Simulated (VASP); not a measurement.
# LaSb in VASP 6.6.1, single-point calculation

INCAR

```
ENCUT = 400
LASPH = .TRUE.
LWAVE = .FALSE.
ISIF = 2
GGA = PE
NELM = 120
EDIFF = 1E-7
NBANDS = 15
LREAL = .FALSE.
IBRION = -1
ISMEAR = -1
NSW = 0
PREC = Accurate
LCHARG = .FALSE.
SIGMA = 0.02
```

KPOINTS

```
KPOINTS created by Atomic Simulation Environment
0
Gamma
6 6 6
0 0 0
```

POSCAR

```
La Sb
 1.0000000000000000
     0.0000000000000000    3.2813904468896595    3.2813904468896595
     3.2813904468896595    0.0000000000000000    3.2813904468896595
     3.2813904468896595    3.2813904468896595    0.0000000000000000
 La  Sb
   1   1
Cartesian
  0.0000000000000000  0.0000000000000000 -0.0000000000000000
  3.2813904468896595  3.2813904468896595  3.2813904468896595
```

The recommended PBE PAW datasets give the neutral cell 16 valence electrons.

Command

```
mpirun -np 1 vasp_std
```

OSZICAR

```
N       E                     dE             d eps       ncg     rms          rms(c)
DAV:   1     0.120424306443E+03    0.12042E+03   -0.45063E+03   480   0.989E+02
DAV:   2    -0.435177021468E+00   -0.12086E+03   -0.11285E+03   637   0.176E+02
DAV:   3    -0.110771276747E+02   -0.10642E+02   -0.10472E+02   689   0.873E+01
DAV:   4    -0.116086793253E+02   -0.53155E+00   -0.52991E+00   880   0.142E+01
DAV:   5    -0.116225512490E+02   -0.13872E-01   -0.13866E-01   617   0.232E+00    0.344E+00
DAV:   6    -0.115599356464E+02    0.62616E-01   -0.18996E-01   745   0.207E+00    0.221E+00
DAV:   7    -0.115687309489E+02   -0.87953E-02   -0.11434E-01   716   0.211E+00    0.729E-01
DAV:   8    -0.115746462405E+02   -0.59153E-02   -0.16211E-02   929   0.101E+00    0.175E-01
DAV:   9    -0.115744105814E+02    0.23566E-03   -0.13516E-03   782   0.265E-01    0.606E-02
DAV:  10    -0.115744052409E+02    0.53406E-05   -0.10591E-04   814   0.639E-02    0.152E-02
DAV:  11    -0.115744080676E+02   -0.28267E-05   -0.11560E-05   764   0.260E-02    0.582E-03
DAV:  12    -0.115744082815E+02   -0.21398E-06   -0.95013E-07   819   0.990E-03    0.226E-03
DAV:  13    -0.115744080474E+02    0.23410E-06   -0.19570E-07   584   0.304E-03    0.876E-04
DAV:  14    -0.115744079543E+02    0.93146E-07   -0.20202E-08   359   0.149E-03
   1 F= -.11574408E+02 E0= -.11574387E+02  d E =-.413072E-04
```

Standard output (part)

```
POSCAR found type information on POSCAR LaSb
 POSCAR found :  2 types and       2 ions
 LDA part: xc-table for (Slater+PW92), standard interpolation
 POSCAR, INCAR and KPOINTS ok, starting setup
 WAVECAR not read
 entering main loop
```

From OUTCAR

```
k-points           NKPTS =     16   k-points in BZ     NKDIM =     16   number of bands    NBANDS=     15

   NELECT =      16.0000    total number of electrons

   dimension x,y,z NGX =    30 NGY =   30 NGZ =   30
   dimension x,y,z NGXF=    60 NGYF=   60 NGZF=   60

  energy-cutoff  :      400.00
  volume of cell :       70.66
      direct lattice vectors                 reciprocal lattice vectors
     0.000000000  3.281390447  3.281390447    -0.152374430  0.152374430  0.152374430
     3.281390447  0.000000000  3.281390447     0.152374430 -0.152374430  0.152374430
     3.281390447  3.281390447  0.000000000     0.152374430  0.152374430 -0.152374430

 k-points in reciprocal lattice and weights: KPOINTS created by Atomic Simulation Env
   0.00000000  0.00000000  0.00000000       0.005
   0.16666667  0.00000000  0.00000000       0.037
   0.33333333  0.00000000  0.00000000       0.037
   0.50000000  0.00000000  0.00000000       0.019
   0.16666667  0.16666667  0.00000000       0.028
   0.33333333  0.16666667  0.00000000       0.111
   0.50000000  0.16666667  0.00000000       0.111
  -0.33333333  0.16666667  0.00000000       0.111
   ...

 E-fermi :   6.3420

 k-point     1 :       0.0000    0.0000    0.0000
  band No.  band energies     occupation
      1     -26.2541      2.00000
      2      -9.8655      2.00000
      3      -9.8655      2.00000
      4      -9.8655      2.00000
      5      -2.4452      2.00000
      6       6.5891      0.00001
      7       6.5891      0.00001
      8       6.5891      0.00001
      9       7.6759      0.00000
     10       7.6759      0.00000
     11       7.6759      0.00000
     12       8.2769      0.00000
     13       8.3203      0.00000
     14       8.3203      0.00000
     15       8.6206      0.00000

 k-point     2 :       0.1667    0.0000    0.0000
  band No.  band energies     occupation
      1     -26.2504      2.00000
      2      -9.9425      2.00000
      3      -9.8686      2.00000
      4      -9.8686      2.00000
      5      -2.1809      2.00000
      6       5.4165      2.00000
      7       5.8896      2.00000
      8       5.8896      2.00000
      9       7.7346      0.00000
     10       7.9403      0.00000
     11       7.9403      0.00000
     12       8.4582      0.00000
     13       8.4788      0.00000
     14       8.4788      0.00000
     15       8.6232      0.00000

 k-point     3 :       0.3333    0.0000    0.0000
  band No.  band energies     occupation
      1     -26.2428      2.00000
      2     -10.0885      2.00000
      3      -9.8749      2.00000
      4      -9.8749      2.00000
      5      -1.5870      2.00000
      6       3.9104      2.00000
      7       5.1016      2.00000
      8       5.1016      2.00000
      9       7.9463      0.00000
     10       8.2915      0.00000
     11       8.2915      0.00000
     12       8.5301      0.00000
     13       8.5301      0.00000
     14       8.5706      0.00000
     15       8.6284      0.00000

 ...

  Total       -0.1467797     -0.1467797     -0.1467797     -0.0000000     -0.0000000      0.0000000
  in kB       -3.3279192     -3.3279192     -3.3279192     -0.0000000     -0.0000000      0.0000000
  external PRESSURE =      -3.3279192 kB  Pullay stress =       0.0000000 kB

 POSITION                                       TOTAL-FORCE (eV/Angst)
 -----------------------------------------------------------------------------------
      0.00000      0.00000      0.00000         0.000000     -0.000000      0.000000
      3.28139      3.28139      3.28139        -0.000000      0.000000     -0.000000
 -----------------------------------------------------------------------------------
    total drift:                               -0.000000      0.000000      0.000000

  FREE ENERGIE OF THE ION-ELECTRON SYSTEM (eV)
  ---------------------------------------------------
  free  energy   TOTEN  =       -11.5744079543 eV

  energy  without entropy=      -11.5743666471  energy(sigma->0) =      -11.57438730
```

It converged. Results: gap between bands v and c on the k mesh -0.38 eV (bands overlap: a metal); least direct gap on the k mesh 0.11 eV; pressure -0.3 GPa. Band v is the last that the valence electrons fill when counted band by band, and c is the next.

On sound settings PBE gives a gap of -0.38 eV on its mesh and a pressure of -0.3 GPa for the intended cell.

The run took about 24 s on one core of a shared host (Intel Xeon Platinum 8488C) and held 0.18 GiB at most.
